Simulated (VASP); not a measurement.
A convergence study with VASP on Zr (hcp): a few settings are varied, all else stays as given below, so the limit is that of these other settings. The cell's lengths are 1 % over those of the tabulated start and one atom is moved, so it is off equilibrium.

```
CELL_PARAMETERS angstrom
      1.63115    -2.82524     0.00000
      1.63115     2.82524     0.00000
      0.00000     0.00000     5.20150
ATOMIC_POSITIONS crystal
  Zr 0.33333 0.66667 0.25000
  Zr 0.68524 0.35191 0.75000
```

Level of theory: PBE GGA, VASP's PBE PAW potentials (set 64) (plane waves; VASP). The last row used: LREAL = Auto, 600 eV cut-off, 10×10×6 Γ-centred mesh, first-order Methfessel-Paxton smearing of 0.10 eV, potentials Zr_sv.

```csv
setting,E (eV/atom),pressure (GPa),largest force (eV/Å),plane waves
"ENCUT = 300, LREAL = .FALSE., PREC = Normal",-8.5073,-3.00,0.070,582
"ENCUT = 400, LREAL = .FALSE., PREC = Normal",-8.5151,-2.54,0.069,888
"ENCUT = 500, LREAL = .FALSE., PREC = Normal",-8.5159,-2.35,0.069,1234
"ENCUT = 600, LREAL = .FALSE., PREC = Normal",-8.5159,-2.36,0.069,1640
"ENCUT = 500, LREAL = .FALSE., PREC = Accurate",-8.5159,-2.35,0.069,1234
"ENCUT = 600, LREAL = .FALSE., PREC = Accurate",-8.5159,-2.36,0.069,1640
"ENCUT = 300, LREAL = Auto, PREC = Normal",-8.5065,-3.00,0.070,582
"ENCUT = 400, LREAL = Auto, PREC = Normal",-8.5147,-2.53,0.068,888
"ENCUT = 500, LREAL = Auto, PREC = Normal",-8.5161,-2.34,0.070,1234
"ENCUT = 600, LREAL = Auto, PREC = Normal",-8.5158,-2.40,0.058,1640
"ENCUT = 300, LREAL = Auto, PREC = Accurate",-8.5066,-2.99,0.069,582
"ENCUT = 400, LREAL = Auto, PREC = Accurate",-8.5146,-2.53,0.069,888
"ENCUT = 500, LREAL = Auto, PREC = Accurate",-8.5158,-2.36,0.068,1234
"ENCUT = 600, LREAL = Auto, PREC = Accurate",-8.5159,-2.36,0.069,1640
```

Left out are rungs that failed or repeat a setting and relaxations that didn't move; long series are thinned to 24 rows.

The compound is Zr in the hcp structure. The cell was not relaxed at this level, it is distorted from the ideal structure.
